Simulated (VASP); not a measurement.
Output of a VASP run:

### OSZICAR
```
...
DAV:   6    -0.212695561027E+02    0.43083E+01   -0.28843E+01  4834   0.755E+01    0.922E+00
DAV:   7    -0.205730853642E+02    0.69647E+00   -0.59016E+00  4381   0.337E+01    0.123E+01
DAV:   8    -0.205118456856E+02    0.61240E-01   -0.86291E-01  3968   0.150E+01    0.336E+00
DAV:   9    -0.204568165039E+02    0.55029E-01   -0.15153E-01  4116   0.634E+00    0.370E-01
DAV:  10    -0.204569198421E+02   -0.10334E-03   -0.79199E-03  3930   0.107E+00    0.279E-01
DAV:  11    -0.204568051826E+02    0.11466E-03   -0.33831E-04  3930   0.256E-01    0.413E-02
DAV:  12    -0.204568074426E+02   -0.22601E-05   -0.71756E-05  4080   0.763E-02    0.475E-02
DAV:  13    -0.204568000571E+02    0.73856E-05   -0.24363E-05  4340   0.441E-02    0.105E-02
DAV:  14    -0.204568001104E+02   -0.53380E-07   -0.11141E-06  2073   0.148E-02
   1 F= -.16044282E+02 E0= -.16044271E+02  d E =-.160443E+02
       N       E                     dE             d eps       ncg     rms          rms(c)
DAV:   1    -0.221641619625E+02   -0.17074E+01   -0.55350E+01  3825   0.121E+02    0.249E+01
DAV:   2    -0.201951775381E+02    0.19690E+01   -0.76694E+00  3805   0.494E+01    0.403E+00
DAV:   3    -0.199197293942E+02    0.27545E+00   -0.90823E-01  4267   0.114E+01    0.335E+00
DAV:   4    -0.198570446886E+02    0.62685E-01   -0.33085E-01  4065   0.886E+00    0.190E+00
DAV:   5    -0.198543980750E+02    0.26466E-02   -0.18137E-02  3810   0.237E+00    0.341E-01
DAV:   6    -0.198533615915E+02    0.10365E-02   -0.37918E-03  3905   0.865E-01    0.609E-02
DAV:   7    -0.198533493626E+02    0.12229E-04   -0.11018E-04  4190   0.149E-01    0.284E-02
DAV:   8    -0.198533450315E+02    0.43312E-05   -0.15475E-05  4187   0.567E-02    0.106E-02
DAV:   9    -0.198533455461E+02   -0.51461E-06   -0.92617E-07  1926   0.107E-02
   2 F= -.15900707E+02 E0= -.15900727E+02  d E =0.143575E+00
       N       E                     dE             d eps       ncg     rms          rms(c)
DAV:   1    -0.216891696896E+02   -0.18358E+01   -0.31623E+01  3775   0.975E+01    0.177E+01
DAV:   2    -0.208534608531E+02    0.83571E+00   -0.82011E+00  3785   0.457E+01    0.480E+00
DAV:   3    -0.203809551869E+02    0.47251E+00   -0.11340E+00  4289   0.151E+01    0.260E+00
DAV:   4    -0.203554453804E+02    0.25510E-01   -0.22498E-01  3890   0.500E+00    0.771E-01
DAV:   5    -0.203515904737E+02    0.38549E-02   -0.10760E-02  4324   0.127E+00    0.616E-01
DAV:   6    -0.203513294023E+02    0.26107E-03   -0.61162E-03  3770   0.123E+00    0.410E-01
DAV:   7    -0.203508640328E+02    0.46537E-03   -0.15294E-03  3783   0.664E-01    0.835E-02
DAV:   8    -0.203508644424E+02   -0.40965E-06   -0.56384E-05  3845   0.101E-01    0.266E-02
DAV:   9    -0.203508624356E+02    0.20069E-05   -0.18135E-05  4446   0.414E-02    0.630E-03
DAV:  10    -0.203508620191E+02    0.41647E-06   -0.29926E-06  3653   0.242E-02
   3 F= -.16067242E+02 E0= -.16067235E+02  d E =-.229594E-01
       N       E                     dE             d eps       ncg     rms          rms(c)
DAV:   1    -0.203467532288E+02    0.41092E-02   -0.48608E-03  3795   0.116E+00    0.218E-01
DAV:   2    -0.203465959567E+02    0.15727E-03   -0.92648E-04  3790   0.513E-01    0.505E-02
DAV:   3    -0.203465506813E+02    0.45275E-04   -0.14460E-04  4302   0.158E-01    0.316E-02
DAV:   4    -0.203465448142E+02    0.58671E-05   -0.31115E-05  4055   0.783E-02    0.129E-02
DAV:   5    -0.203465449140E+02   -0.99766E-07   -0.15677E-06  2206   0.166E-02
   4 F= -.16067263E+02 E0= -.16067257E+02  d E =-.229809E-01
```

**OUTCAR**
```
------------------------ aborting loop because EDIFF is reached ----------------------------------------
  FORCE on cell =-STRESS in cart. coord.  units (eV):
  Direction    XX          YY          ZZ          XY          YZ          ZX
  --------------------------------------------------------------------------------------
  Total        4.2802224      4.2802224      4.2802224     -0.0000000     -0.0000000      0.0000000
  in kB      450.0989370    450.0989370    450.0989370     -0.0000000     -0.0000000      0.0000000
  external PRESSURE =       0.0989370 kB  Pullay stress =     450.0000000 kB
  volume of cell :       15.24
      direct lattice vectors                 reciprocal lattice vectors
     0.000000000  1.967643030  1.967643030    -0.254111133  0.254111133  0.254111133
     1.967643030  0.000000000  1.967643030     0.254111133 -0.254111133  0.254111133
     1.967643030  1.967643030 -0.000000000     0.254111133  0.254111133 -0.254111133
  FREE ENERGIE OF THE ION-ELECTRON SYSTEM (eV)
  ---------------------------------------------------
  free  energy   TOTEN  =       -20.3465449140 eV

  energy  without entropy=      -20.3465255051  energy(sigma->0) =      -20.34653844
  enthalpy is  TOTEN    =       -16.0672633604 eV   P V=        4.2792815536

 reached required accuracy - stopping structural energy minimisation
```
(Selected blocks of OUTCAR.)

### POSCAR
```
VN
1
    0.0000000000     1.9878556443     1.9878556443
    1.9878556443     0.0000000000     1.9878556443
    1.9878556443     1.9878556443     0.0000000000
V N
1 1
Direct
  0.0000000000   0.0000000000   0.0000000000
  0.5000000000   0.5000000000   0.5000000000
```

### Question
Reconstruct the remaining input files.

### Answer
Several could match; the one computed here: the input of the run itself, PBEsol GGA, plane waves, VASP's PBE PAW potentials (set 64).

**KPOINTS**
```
Automatic
0
G
  16 16 16
0 0 0
```

**INCAR**
```
! general
SYSTEM   =  VN
PREC     =  Accurate
ENCUT    =  620
LREAL    =  .False.
LASPH    =  .True.   ! aspherical one-centre terms

! electronic loop
EDIFF    =  1E-6   ! SCF stop (eV)
NELM     =  100   ! most electronic steps
ALGO     =  Normal   ! blocked Davidson
LMAXMIX  =  4   ! l cut-off of mixed one-centre charges

! smearing
ISMEAR   =  1
SIGMA    =  0.1

! functional
GGA      =  PS   ! PBEsol

! ions
IBRION   =  2
NSW      =  40
ISIF     =  3
EDIFFG   =  -0.02
PSTRESS  =  450   ! kbar

! output
LWAVE    =  .False.
LCHARG   =  .False.
```

POTCAR, in this order: V_sv N (PBE.64 set). Program: vasp_std.

Energy and stress use the plane-wave basis of the starting cell.

The compound is VN in the rock salt structure, which distorts at low temperature. This run relaxes it under an external pressure of 45 GPa. Symmetry was kept, so distortions that lower it aren't found. The run is not spin-polarised, so no magnetic state was tried. VASP warned that the highest band is occupied, so more bands are needed.
